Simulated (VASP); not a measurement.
Method: LDA (Ceperley-Alder, Perdew-Zunger), VASP's LDA PAW potentials (set 64) (plane waves; VASP).

A VASP calculation is set up with these files.

POSCAR:
```
PbF2
1
    0.0000000000     2.6574627533     2.6574627533
    2.6574627533     0.0000000000     2.6574627533
    2.6574627533     2.6574627533     0.0000000000
Pb F
1 2
Direct
  1.0000000000   0.0000000000   1.0000000000
  0.2500000000   0.2500000000   0.2500000000
  0.7500000000   0.7500000000   0.7500000000
```

**KPOINTS**
```
Automatic
0
G
  7 7 7
0 0 0
```

INCAR:
```
! general
SYSTEM  = PbF2
PREC    = Accurate
ENCUT   = 620
LREAL   = F   ! projection in real space or not
LASPH   = T

! electronic loop
EDIFF   = 1E-6   ! SCF stop (eV)
NELM    = 100   ! most electronic steps
ALGO    = Normal   ! blocked Davidson
LMAXMIX = 4   ! l cut-off of mixed one-centre charges

! smearing
ISMEAR  = 0   ! Gaussian
SIGMA   = 0.05   ! width (eV)

! ions
IBRION  = 2   ! conjugate gradients
NSW     = 40   ! most ionic steps
ISIF    = 3   ! ions, shape and volume
EDIFFG  = -0.02   ! ionic stop
PSTRESS = 450

! output
LWAVE   = F
LCHARG  = F
```

POTCAR, in this order: Pb_d F (LDA.64 set). Program: vasp_std.

The run wrote:

### OUTCAR
```
 ion  position               nearest neighbor table
   1  0.000  0.000  0.000-   3 2.30   3 2.30   3 2.30   2 2.30   3 2.30   2 2.30   2 2.30   2 2.30
  LATTYP: Found a face centered cubic cell.
 ALAT       =     5.3149255066
 Subroutine PRICEL returns:
 Original cell was already a primitive cell.
 Subroutine GETGRP returns: Found 48 space group operations
The static configuration has the point symmetry O_h .
The dynamic configuration has the point symmetry O_h .
 Subroutine INISYM returns: Found 48 space group operations
 Subroutine IBZKPT returns following result:
 Found     20 irreducible k-points:

 Following reciprocal coordinates:
            Coordinates               Weight
  0.000000  0.000000  0.000000      1.000000
  0.142857  0.000000  0.000000      8.000000
  0.285714  0.000000  0.000000      8.000000
  0.428571  0.000000  0.000000      8.000000
  0.142857  0.142857  0.000000      6.000000
  0.285714  0.142857  0.000000     24.000000
  0.428571  0.142857  0.000000     24.000000
 -0.428571  0.142857  0.000000     24.000000
 -0.285714  0.142857  0.000000     24.000000
 -0.142857  0.142857  0.000000     12.000000
  0.285714  0.285714  0.000000      6.000000
  0.428571  0.285714  0.000000     24.000000
 -0.428571  0.285714  0.000000     24.000000
 -0.285714  0.285714  0.000000     12.000000
  0.428571  0.428571  0.000000      6.000000
 -0.428571  0.428571  0.000000     12.000000
  0.428571  0.285714  0.142857     24.000000
 -0.428571  0.285714  0.142857     48.000000
 -0.428571  0.428571  0.142857     24.000000
 -0.285714  0.428571  0.142857     24.000000
   k-points           NKPTS =     20   k-points in BZ     NKDIM =     20   number of bands    NBANDS=     18
   number of dos      NEDOS =    301   number of ions     NIONS =      3
   total plane-waves  NPLWV =  32768
   dimension x,y,z NGX =    32 NGY =   32 NGZ =   32
   dimension x,y,z NGXF=    64 NGYF=   64 NGZF=   64
   ions per type =               1   2
   PREC   = accura    normal or accurate (medium, high low for compatibility)
   ISTART =      0    job   : 0-new  1-cont  2-samecut
   ICHARG =      2    charge: 1-file 2-atom 10-const
   ISPIN  =      1    spin polarized calculation?
   LNONCOLLINEAR =      F non collinear calculations
   LSORBIT =      F    spin-orbit coupling
   INIWAV =      1    electr: 0-lowe 1-rand  2-diag
   ENCUT  =  620.0 eV  45.57 Ry    6.75 a.u.   7.63  7.63  7.63*2*pi/ulx,y,z
   NELM   =    100;   NELMIN=  2; NELMDL= -5     # of ELM steps
   EDIFF  = 0.1E-05   stopping-criterion for ELM
   LREAL  =      F    real-space projection
   NLSPLINE    = F    spline interpolate recip. space projectors
   LMAXMIX     =    4 max onsite mixed and CHGCAR
   VOSKOWN=      0    Vosko Wilk Nusair interpolation
   EDIFFG = -.2E-01   stopping-criterion for IOM
   NSW    =     40    number of steps for IOM
   NBLOCK =      1;   KBLOCK =     40    inner block; outer block
   IBRION =      2    ionic relax: 0-MD 1-quasi-New 2-CG
   NFREE  =      1    steps in history (QN), initial steepest desc. (CG)
   ISIF   =      3    stress and relaxation
   ISYM   =      2    0-nonsym 1-usesym 2-fastsym
   TEIN   =    0.0    initial temperature
   TEBEG  =    0.0;   TEEND  =   0.0 temperature during run
   SMASS  =  -3.00    Nose mass-parameter (am)
   PSTRESS=  450.0 pullay stress
   NELECT =      28.0000    total number of electrons
   EFERMI =   0.00;   METHOD = LEGACY
   ISMEAR =     0;   SIGMA  =   0.05  broadening in eV -4-tet -1-fermi 0-gaus
   IALGO  =     38    algorithm
   LDIAG  =      T    sub-space diagonalisation (order eigenvalues)
   IMIX   =      4    mixing-type and parameters
     AMIX     =   0.40;   BMIX     =  1.00
     AMIX_MAG =   1.60;   BMIX_MAG =  1.00
     AMIN     =   0.10
...
```

OSZICAR:
```
       N       E                     dE             d eps       ncg     rms          rms(c)
DAV:   1     0.328724850631E+03    0.32872E+03   -0.17163E+04   728   0.223E+03
DAV:   2     0.130294913675E+02   -0.31570E+03   -0.30417E+03   772   0.522E+02
DAV:   3    -0.153486025438E+02   -0.28378E+02   -0.28052E+02   852   0.166E+02
DAV:   4    -0.161484478552E+02   -0.79985E+00   -0.79811E+00   844   0.270E+01
DAV:   5    -0.161677872649E+02   -0.19339E-01   -0.19339E-01   806   0.433E+00    0.736E+00
DAV:   6    -0.147066141038E+02    0.14612E+01   -0.69762E+00  1018   0.287E+01    0.194E+00
DAV:   7    -0.146948255427E+02    0.11789E-01   -0.25647E-01   734   0.468E+00    0.120E+00
DAV:   8    -0.146793759109E+02    0.15450E-01   -0.63026E-02   928   0.404E+00    0.432E-01
DAV:   9    -0.146766922916E+02    0.26836E-02   -0.85252E-03  1000   0.134E+00    0.132E-01
DAV:  10    -0.146766721736E+02    0.20118E-04   -0.22177E-03   912   0.755E-01    0.368E-02
DAV:  11    -0.146766680321E+02    0.41415E-05   -0.10521E-04   908   0.183E-01    0.115E-02
DAV:  12    -0.146766657697E+02    0.22624E-05   -0.24472E-05   952   0.734E-02    0.168E-03
DAV:  13    -0.146766658317E+02   -0.61966E-07   -0.77904E-07   402   0.129E-02
   1 F= -.41344116E+01 E0= -.41344116E+01  d E =-.413441E+01
```

### OUTCAR
```
------------------------ aborting loop because EDIFF is reached ----------------------------------------
  FORCE on cell =-STRESS in cart. coord.  units (eV):
  Direction    XX          YY          ZZ          XY          YZ          ZX
  --------------------------------------------------------------------------------------
  Total       10.5302519     10.5302519     10.5302519     -0.0000000      0.0000000     -0.0000000
  in kB      449.4876742    449.4876742    449.4876742     -0.0000000      0.0000000     -0.0000000
  external PRESSURE =      -0.5123258 kB  Pullay stress =     450.0000000 kB
  volume of cell :       37.53
      direct lattice vectors                 reciprocal lattice vectors
     0.000000000  2.657462753  2.657462753    -0.188149392  0.188149392  0.188149392
     2.657462753  0.000000000  2.657462753     0.188149392 -0.188149392  0.188149392
     2.657462753  2.657462753  0.000000000     0.188149392  0.188149392 -0.188149392
 POSITION                                       TOTAL-FORCE (eV/Angst)
 -----------------------------------------------------------------------------------
      0.00000      0.00000      0.00000        -0.000000     -0.000000      0.000000
      1.32873      1.32873      1.32873        -0.000000     -0.000000     -0.000000
      3.98619      3.98619      3.98619         0.000000      0.000000      0.000000
 -----------------------------------------------------------------------------------
    total drift:                                0.000000     -0.000000      0.000000
  FREE ENERGIE OF THE ION-ELECTRON SYSTEM (eV)
  ---------------------------------------------------
  free  energy   TOTEN  =       -14.6766658317 eV

  energy  without entropy=      -14.6766658317  energy(sigma->0) =      -14.67666583
  enthalpy is  TOTEN    =        -4.1344115889 eV   P V=       10.5422542428

 reached required accuracy - stopping structural energy minimisation
```
(Selected blocks of OUTCAR.)

The compound is PbF2 in the fluorite structure, the β form. It was relaxed first under an external pressure of 45 GPa. Symmetry holds the fluorite structure here: under pressure, real PbF2 leaves it for denser forms such as cotunnite.
